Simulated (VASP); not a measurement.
Method: PBEsol GGA, VASP's PBE PAW potentials (set 64) (plane waves; VASP).

The input files of a VASP run:

**POSCAR**
```
Cr
2.8071660
  0.9999999920   0.0000000000   0.0000000000
  0.0000000000   0.9999999920   0.0000000000
  0.0000000000   0.0000000000   0.9999999920
Cr
2
Cart
  0.0000000000   0.0000000000   0.0000000000
  0.4999999960   0.4999999960   0.4999999960
```

### INCAR
```
! general
SYSTEM =Cr
PREC   =Accurate
ENCUT  =400   ! plane-wave cut-off (eV)
LREAL  =.FALSE.   ! projection in real space or not
LASPH  =.TRUE.   ! aspherical one-centre terms

! electronic loop
EDIFF  =1E-7
NELM   =100   ! most electronic steps
ALGO   =Normal   ! blocked Davidson
LMAXMIX=4

! smearing
ISMEAR =-5

! functional
GGA    =PS   ! PBEsol

! ions
ISIF   =2

! output
LWAVE  =.FALSE.
LCHARG =.TRUE.
LORBIT =11   ! lm-projected
NEDOS  =601   ! DOS grid
```

**KPOINTS**
```
Regular mesh
0
G
  14 14 14
0 0 0
```

POTCAR, in this order: Cr_pv (PBE.64 set). Program: vasp_std.

**Question.** Estimate the energy per atom (σ→0), band gap (on the k-mesh).

**Answer.** 
```yaml
energy per atom (σ→0): -988.3 kJ/mol of atoms
band gap (on the k-mesh): none (metal, semimetal or under 0.01 eV)
```

OSZICAR:
```
...
DAV:   8    -0.204862035035E+02    0.23999E-01   -0.22236E-02  4928   0.216E+00    0.173E-01
DAV:   9    -0.204861281242E+02    0.75379E-04   -0.22647E-03  4488   0.488E-01    0.898E-02
DAV:  10    -0.204861484078E+02   -0.20284E-04   -0.12897E-04  5040   0.129E-01    0.418E-02
DAV:  11    -0.204861146836E+02    0.33724E-04   -0.12917E-04  4088   0.137E-01    0.396E-03
DAV:  12    -0.204861149842E+02   -0.30062E-06   -0.11376E-06  4664   0.111E-02    0.277E-03
DAV:  13    -0.204861156684E+02   -0.68422E-06   -0.40123E-08  2096   0.260E-03    0.302E-03
DAV:  14    -0.204861157033E+02   -0.34901E-07   -0.16540E-08  1960   0.163E-03
   1 F= -.20486116E+02 E0= -.20486116E+02  d E =0.000000E+00
```

The crystal is non-magnetic bcc Cr in a two-atom cubic cell. It was relaxed first, which changed the volume by -7 %. The run is not spin-polarised, so no magnetic state was tried.
